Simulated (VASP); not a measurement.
# Ca2ZnSbN (P1) in VASP: single point with PBEsol

Aim: the single point of Ca2ZnSbN with PBEsol.

Program: VASP 6.6.1. These are calculated values, not measurements. Logs are shortened: lines on timing, memory, paths and dates and some standing lists are left out, and cuts for length are marked.

### Step 1. The cell of the first run

The typed cell holds 5 atoms: a = 7.832 Å, b = 7.832 Å, c = 7.832 Å, α = 149.51°, β = 149.51°, γ = 43.66°.

### Step 2. Single point, PBEsol (mode frozen in, largest shift 0.32 Å)

INCAR reads:

```
SYSTEM = Ca2ZnSbN
ALGO = Normal
EDIFF = 1E-6
ENCUT = 520
GGA = PS
ISIF = 2
ISMEAR = 1
KPAR = 4
LASPH = .TRUE.
LCHARG = .FALSE.
LREAL = .FALSE.
LWAVE = .FALSE.
NBANDS = 29
NELM = 60
PREC = Accurate
SIGMA = 0.2
```

KPOINTS reads:

```
k-points
0
G
  12 12 12
  0 0 0
```

POSCAR reads:

```
Ca2ZnSbN
1.0
   -2.0595251931      2.0595251931      7.2700967660
    2.0595251931     -2.0595251931      7.2700967660
    2.0595251931      2.0595251931     -7.2700967660
Ca Zn N Sb
2 1 1 1
Direct
    0.3090156446      0.3089503843      0.0014977184
    0.6245810702      0.6267918308     -0.0507368224
    0.0321814286      0.0318227869      0.0082308044
    0.2092133206      0.2044306062      0.1097630038
    0.8604459559      0.8604825205     -0.0008391555
```

Potentials or basis: VASP PAW PBE potentials, release 64 (Ca_sv, Zn, N, Sb).

Launch:

```sh
cat potpaw_PBE.64/Ca_sv/POTCAR potpaw_PBE.64/Zn/POTCAR potpaw_PBE.64/N/POTCAR potpaw_PBE.64/Sb/POTCAR > POTCAR
mpirun -np 4 vasp_std > vasp.out
```

OUTCAR:

```text
SYSTEM = Ca2ZnSbN
   EDIFF = 1E-6
   ENCUT = 520
   GGA = PS
   ISIF = 2
   ISMEAR = 1
   LASPH = .TRUE.
   LREAL = .FALSE.
   NELM = 60
   PREC = Accurate

 ion  position               nearest neighbor table
   1  0.309  0.309  0.001-   4 2.29   5 3.00   5 3.01   5 3.01   5 3.02
   2  0.625  0.627  0.949-   4 2.45   5 3.05
   3  0.032  0.032  0.008-   4 1.83   5 2.43
   4  0.209  0.204  0.110-   3 1.83   1 2.29   2 2.45
   5  0.860  0.860  0.999-   3 2.43   1 3.00   1 3.01   1 3.01   1 3.02   2 3.05

  LATTYP: Found a body centered tetragonal cell.
 ALAT       =     4.1190503862
 C/A-ratio  =     3.5299868098

  Lattice vectors:

 A1 = (  -2.0595251931,   2.0595251931,   7.2700967660)
 A2 = (   2.0595251931,  -2.0595251931,   7.2700967660)
 A3 = (   2.0595251931,   2.0595251931,  -7.2700967660)

Analysis of symmetry for initial positions (statically):
=====================================================================
 Subroutine PRICEL returns:
 Original cell was already a primitive cell.

 Routine SETGRP: Setting up the symmetry group for a
 body centered tetragonal supercell.

 Subroutine GETGRP returns: Found  1 space group operations
 (whereof  1 operations were pure point group operations)
 out of a pool of 16 trial point group operations.

The static configuration has the point symmetry C_1 .

Analysis of symmetry for dynamics (positions and initial velocities):
=====================================================================
 Subroutine PRICEL returns:
 Original cell was already a primitive cell.

 Routine SETGRP: Setting up the symmetry group for a
 body centered tetragonal supercell.

 Subroutine GETGRP returns: Found  1 space group operations
 (whereof  1 operations were pure point group operations)
 out of a pool of 16 trial point group operations.

The dynamic configuration has the point symmetry C_1 .

 Subroutine INISYM returns: Found  1 space group operations
 (whereof  1 operations are pure point group operations),
 and found     1 'primitive' translations

----------------------------------------------------------------------------------------

                                     Primitive cell

  volume of cell :     123.3486

[... 87 lines left out ...]
   ICHARG =      2    charge: 1-file 2-atom 10-const
   ISPIN  =      1    spin polarized calculation?
   LNONCOLLINEAR =      F non collinear calculations
   LSORBIT =      F    spin-orbit coupling
   LASPH  =      T    aspherical Exc in radial PAW
   ENCUT  =  520.0 eV  38.22 Ry    6.18 a.u.  14.56 14.56 14.56*2*pi/ulx,y,z
   NELM   =     60;   NELMIN=  2; NELMDL= -5     # of ELM steps
   EDIFF  = 0.1E-05   stopping-criterion for ELM
   LREAL  =      F    real-space projection
   EDIFFG = 0.1E-04   stopping-criterion for IOM
   NSW    =      0    number of steps for IOM
   IBRION =     -1    ionic relax: 0-MD 1-quasi-New 2-CG
   NFREE  =      0    steps in history (QN), initial steepest desc. (CG)
   ISIF   =      2    stress and relaxation
   ISYM   =      2    0-nonsym 1-usesym 2-fastsym
   POTIM  = 0.5000    time-step for ionic-motion
   TEBEG  =    0.0;   TEEND  =   0.0 temperature during run
   PSTRESS=    0.0 pullay stress
   NELECT =      42.0000    total number of electrons
   NUPDOWN=      -1.0000    fix difference up-down
   EMIN   =  10.00;   EMAX   =-10.00  energy-range for DOS
   EFERMI =   0.00;   METHOD = LEGACY
   ISMEAR =     1;   SIGMA  =   0.20  broadening in eV -4-tet -1-fermi 0-gaus
   EFERMI_NEDOS =   21; number of points for ismear=-14 and -15
   IALGO  =     38    algorithm
   IMIX   =      4    mixing-type and parameters
     AMIX     =   0.40;   BMIX     =  1.00
     AMIX_MAG =   1.60;   BMIX_MAG =  1.00
  volume/ion in A,a.u.               =      24.67       166.48
  Fermi-wavevector in a.u.,A,eV,Ry     =   1.143176  2.160290 17.780795  1.306852
  Thomas-Fermi vector in A             =   2.279872
   LORBIT       =      0    0 simple, 1 ext, 2 COOP (PROOUT), +10 PAW based schemes
   GGA     = PS    functional components
   LHFCALC =     F    Hartree Fock is set to
   AEXX    =    0.0000 exact exchange contribution
   IVDW    =     0    specifies the selected vdW correction
   LEPSILON=     F    determine dielectric tensor
   LRPA    =     F    only Hartree local field effects (RPA)
 non-spin polarized calculation
 Methfessel and Paxton  Order N= 1 SIGMA  =   0.20
  energy-cutoff  :      520.00
  volume of cell :      123.35
 maximum number of plane-waves:      3343
 NGX is ok and might be reduce to    60
   NGX = 29   NGY = 29   NGZ = 29

 number of electron      42.0000003 magnetization

 Free energy of the ion-electron system (eV)
  ---------------------------------------------------
  ext. energy  EPLUGINS =         0.00000000
  ---------------------------------------------------
  free energy    TOTEN  =       -21.30880156 eV

  energy without entropy =      -21.31067178  energy(sigma->0) =      -21.30942497

 E-fermi :   3.5940     XC(G=0):  -9.1141

 val. band max:        3.5895261199   @ k =   0.4167  -0.1667  -0.4167
 cond. band min:       3.5955134978   @ k =  -0.1667  -0.2500   0.1667
 fundamental gap:      0.0059873779
 Fermi energy:         3.5939944364

 k-point     1 :       0.0000    0.0000    0.0000
  band No.  band energies     occupation
      1     -38.0233      2.00000
      2     -36.4623      2.00000
      3     -19.2387      2.00000
      4     -19.0464      2.00000
      5     -19.0243      2.00000
      6     -17.6901      2.00000
[... 757 lines left out ...]
     28       7.7514      0.00000
     29       7.9008      0.00000

 [... further k-points ...]
[... 5 lines left out ...]
  --------------------------------------------------------------------------------------
  -------------------------------------------------------------------------------------
  Total        0.7174040      0.7772452     -0.3216762      0.3944929      0.2717832      0.2493059
  in kB        9.3183701     10.0956490     -4.1782566      5.1240731      3.5301953      3.2382376
  external PRESSURE =       5.0785875 kB  Pullay stress =       0.0000000 kB

 VOLUME and BASIS-vectors are now :
 -----------------------------------------------------------------------------
  energy-cutoff  :      520.00
  volume of cell :      123.35
      direct lattice vectors                 reciprocal lattice vectors
    -2.059525193  2.059525193  7.270096766     0.000000000  0.242774403  0.068774876
     2.059525193 -2.059525193  7.270096766     0.242774403  0.000000000  0.068774876
     2.059525193  2.059525193 -7.270096766     0.242774403  0.242774403  0.000000000

 POSITION                                       TOTAL-FORCE (eV/Angst)
 -----------------------------------------------------------------------------------
      0.00295      0.00322      4.48178         0.003931      0.004580     -0.052414
      1.95958      1.95048      2.19637        -0.133135     -0.161589     -0.053777
      0.01621      0.01769      0.40548         0.107306      0.117421      0.301895
      0.21621      0.23591      2.20924         0.037042      0.056207     -0.227985
      2.05787      2.05772      5.24732        -0.015143     -0.016618      0.032281
 -----------------------------------------------------------------------------------
    total drift:                                0.000371      0.000405     -0.000634

  FREE ENERGIE OF THE ION-ELECTRON SYSTEM (eV)
  ---------------------------------------------------
  free  energy   TOTEN  =       -21.3088015623 eV

  energy  without entropy=      -21.3106717762  energy(sigma->0) =      -21.30942497
```

OSZICAR:

```text
N       E                     dE             d eps       ncg     rms          rms(c)
DAV:   1     0.358583107698E+03    0.35858E+03   -0.18882E+04 50344   0.144E+03
DAV:   2     0.109095200582E+02   -0.34767E+03   -0.33801E+03 52773   0.387E+02
DAV:   3    -0.238824304075E+02   -0.34792E+02   -0.34387E+02 78653   0.108E+02
DAV:   4    -0.257114467249E+02   -0.18290E+01   -0.18221E+01 75423   0.218E+01
DAV:   5    -0.258251127721E+02   -0.11367E+00   -0.11363E+00 79527   0.437E+00    0.119E+01
DAV:   6    -0.213681181226E+02    0.44570E+01   -0.19648E+01 79404   0.710E+01    0.616E+00
DAV:   7    -0.214054202688E+02   -0.37302E-01   -0.54662E+00 59014   0.129E+01    0.391E+00
DAV:   8    -0.214044109391E+02    0.10093E-02   -0.20978E+00 62846   0.603E+00    0.215E+00
DAV:   9    -0.213064985456E+02    0.97912E-01   -0.79395E-01 66395   0.375E+00    0.882E-01
DAV:  10    -0.213081375169E+02   -0.16390E-02   -0.59083E-02 61328   0.136E+00    0.346E-01
DAV:  11    -0.213087061392E+02   -0.56862E-03   -0.96852E-03 77233   0.476E-01    0.154E-01
DAV:  12    -0.213088280779E+02   -0.12194E-03   -0.32505E-03 71295   0.267E-01    0.788E-02
DAV:  13    -0.213087967779E+02    0.31300E-04   -0.95684E-04 67408   0.145E-01    0.161E-02
DAV:  14    -0.213088014876E+02   -0.47096E-05   -0.72106E-05 59035   0.483E-02    0.122E-02
DAV:  15    -0.213088010897E+02    0.39787E-06   -0.15503E-05 66268   0.164E-02    0.371E-03
DAV:  16    -0.213088015623E+02   -0.47258E-06   -0.47763E-06 56995   0.106E-02
   1 F= -.21308802E+02 E0= -.21309425E+02  d E =0.187021E-02
```

stdout:

```text
POSCAR found type information on POSCAR CaZnN Sb
 POSCAR found :  4 types and       5 ions
 scaLAPACK will be used
 -----------------------------------------------------------------------------
|                                                                             |
|                                                                             |
|     You enforced a specific xc type in the INCAR file but a different       |
|     I HOPE YOU KNOW WHAT YOU ARE DOING!                                     |
|                                                                             |
 -----------------------------------------------------------------------------

 LDA part: xc-table for (Slater+PW92), standard interpolation
 POSCAR, INCAR and KPOINTS ok, starting setup
 FFT: planning ... GRIDC
 FFT: planning ... GRID_SOFT
 FFT: planning ... GRID
 WAVECAR not read
 entering main loop
```

Wall time 22 min (4 MPI ranks of Intel Xeon 6975P-C (Granite Rapids), shared host); peak memory 3.1 GiB.

What came out:

- Free energy: -21.3088 eV
- Pressure: 0.5 GPa
- Largest force: 0.341 eV/Å
- Band gap on the k mesh: zero (band 21 reaches 3.70 eV, above the bottom of band 22 at 3.49 eV)

Forces in eV/Å, atoms in the order of the input:
```
Ca   0.004  0.005 -0.052
Ca  -0.133 -0.162 -0.054
Zn   0.107  0.117  0.302
N    0.037  0.056 -0.228
Sb  -0.015 -0.017  0.032
```

Caveat: the cell differs from its parent crystal (mode frozen in, largest shift 0.32 Å); the PAW data sets were made with another functional, which shifts forces and pressure a little; spin-orbit coupling is left out, which moves the levels of the heavy elements.
